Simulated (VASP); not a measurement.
Input:

```
HfS2
1.0
    1.82424    -3.15968     0.00000
    1.82424     3.15968     0.00000
    0.00000     0.00000     6.55704
Hf S
1 2
Direct
  0.00000   0.00000   0.00000
  0.33333   0.66667   0.21993
  0.66667   0.33333   0.78007
```

Calculation: PBE GGA, VASP's PBE PAW potentials (set 64) (plane waves; VASP). Settings: 480 eV cut-off, 6×6×4 Γ-centred mesh, Gaussian smearing of 0.050 eV, potentials Hf_pv S.

Without a dispersion term in the relaxation, distances and binding between the weakly bound layers, chains or molecules are unreliable, and so is what depends on them. Unless said otherwise, spin-orbit coupling is left out, though it shifts the bands of the heavy elements here.

Each row applies one change to this cell, which was relaxed at other settings and keeps the small stress of the first row; at a fixed cut-off the stress holds a Pulay part, so it need not integrate to ΔE exactly. Stress is in GPa, positive when the cell is compressed; gaps are those on the k-mesh, and 0.00 means metallic.

```csv
change,ΔE (meV/atom),σxx,σyy,σzz,"largest shear component, with its sign (GPa)",gap (eV)
none,0.0,-0.08,-0.08,0.02,0.00,1.25
biaxial strain of -0.5 % in the yz plane,0.8,0.49,1.07,0.87,-0.11,1.23
isotropic strain of -1.0 %,[?],[?],[?],[?],[?],[?]
isotropic strain of +2.0 % with the ions relaxed,8.6,-2.72,-2.72,-0.04,0.00,1.49
uniaxial strain of +4.0 % along y with the ions relaxed,[?],[?],[?],[?],[?],[?]
```

Q: What belongs in the gaps?

A: 
- isotropic strain of -1.0 %, ΔE (meV/atom): 6.3
- isotropic strain of -1.0 %, σxx: 2.86
- isotropic strain of -1.0 %, σyy: 2.86
- isotropic strain of -1.0 %, σzz: 2.43
- isotropic strain of -1.0 %, largest shear component, with its sign (GPa): 0.00
- isotropic strain of -1.0 %, gap (eV): 1.21
- uniaxial strain of +4.0 % along y with the ions relaxed, ΔE (meV/atom): 14.6
- uniaxial strain of +4.0 % along y with the ions relaxed, σxx: -0.77
- uniaxial strain of +4.0 % along y with the ions relaxed, σyy: -4.55
- uniaxial strain of +4.0 % along y with the ions relaxed, σzz: 0.08
- uniaxial strain of +4.0 % along y with the ions relaxed, largest shear component, with its sign (GPa): 0.00
- uniaxial strain of +4.0 % along y with the ions relaxed, gap (eV): 1.34

Failed runs are left out, and for metals the shear rows, which the mesh's noise covers.

The compound is HfS2 in the 1T layered structure.
